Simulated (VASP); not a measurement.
# VASP 6.6.1 run: RbPbCl3

INCAR

```
IBRION = -1
SIGMA = 0.02
LCHARG = .FALSE.
NELM = 120
LWAVE = .FALSE.
GGA = PE
ISMEAR = -1
LASPH = .TRUE.
NSW = 0
ENCUT = 520
PREC = Accurate
NBANDS = 30
ISPIN = 2
MAGMOM = 3 3 -3 3 3
ISIF = 2
EDIFF = 1E-7
LREAL = .FALSE.
```

KPOINTS

```
KPOINTS created by Atomic Simulation Environment
0
Gamma
4 4 4
0 0 0
```

POSCAR

```
Rb Pb Cl
 1.0000000000000000
     5.6579630926346454   -0.0000000000000000    0.0000000000000000
    -0.0000000000000000    5.6579630926346454    0.0000000000000000
     0.0000000000000000    0.0000000000000000    5.6579630926346454
 Rb  Pb  Cl
   1   1   3
Cartesian
 -0.0000000000000000  0.0000000000000000 -0.0000000000000000
  2.8289815463173222  2.8289815463173222  2.8289815463173222
  2.8289815463173222  2.8289815463173222  0.0000000000000000
  2.8289815463173222 -0.0000000000000000  2.8289815463173222
  0.0000000000000000  2.8289815463173222  2.8289815463173222
```

The recommended PBE PAW datasets give the neutral cell 44 valence electrons.

Command

```
mpirun -np 1 vasp_std
```

OSZICAR

```
N       E                     dE             d eps       ncg     rms          rms(c)
DAV:   1     0.414365016131E+03    0.41437E+03   -0.19098E+04  2160   0.133E+03
DAV:   2     0.388024815673E+02   -0.37556E+03   -0.35745E+03  2552   0.316E+02
DAV:   3    -0.764078723871E+01   -0.46443E+02   -0.45882E+02  2796   0.120E+02
DAV:   4    -0.953103142622E+01   -0.18902E+01   -0.18847E+01  3416   0.290E+01
DAV:   5    -0.957813196887E+01   -0.47101E-01   -0.47089E-01  3016   0.331E+00    0.236E+01
DAV:   6    -0.135692851936E+02   -0.39912E+01   -0.15506E+01  2376   0.215E+01    0.658E+00
DAV:   7    -0.171766958581E+02   -0.36074E+01   -0.62367E+00  2280   0.123E+01    0.326E+00
DAV:   8    -0.173231670047E+02   -0.14647E+00   -0.40860E-01  2788   0.303E+00    0.196E+00
DAV:   9    -0.173273489219E+02   -0.41819E-02   -0.31018E-02  2842   0.103E+00    0.863E-01
DAV:  10    -0.173311128257E+02   -0.37639E-02   -0.11254E-02  2566   0.750E-01    0.203E-01
DAV:  11    -0.173317618335E+02   -0.64901E-03   -0.12600E-03  2888   0.271E-01    0.131E-01
DAV:  12    -0.173319917473E+02   -0.22991E-03   -0.51589E-04  2680   0.122E-01    0.728E-02
DAV:  13    -0.173320930063E+02   -0.10126E-03   -0.25891E-04  2668   0.893E-02    0.324E-02
DAV:  14    -0.173320940006E+02   -0.99428E-06   -0.30471E-05  3336   0.403E-02    0.198E-02
DAV:  15    -0.173320960833E+02   -0.20826E-05   -0.27814E-05  2914   0.299E-02    0.759E-03
DAV:  16    -0.173320961624E+02   -0.79144E-07   -0.36275E-06  2794   0.140E-02    0.406E-03
DAV:  17    -0.173320964030E+02   -0.24062E-06   -0.12229E-06  2786   0.559E-03    0.247E-03
DAV:  18    -0.173320965134E+02   -0.11041E-06   -0.18915E-07  2366   0.327E-03    0.829E-04
DAV:  19    -0.173320965538E+02   -0.40367E-07   -0.29752E-08  1732   0.125E-03
   1 F= -.17332097E+02 E0= -.17332097E+02  d E =-.137525E-11  mag=     0.0000
```

It converged. Results: pressure 0.7 GPa; magnetic moment of the cell 0.00 μB.

On sound settings PBE gives a gap of 2.09 eV on its mesh and a pressure of 0.7 GPa for the intended cell.

The run took about 2.8 min on one core of a shared host (Intel Xeon Platinum 8488C) and held 0.41 GiB at most.
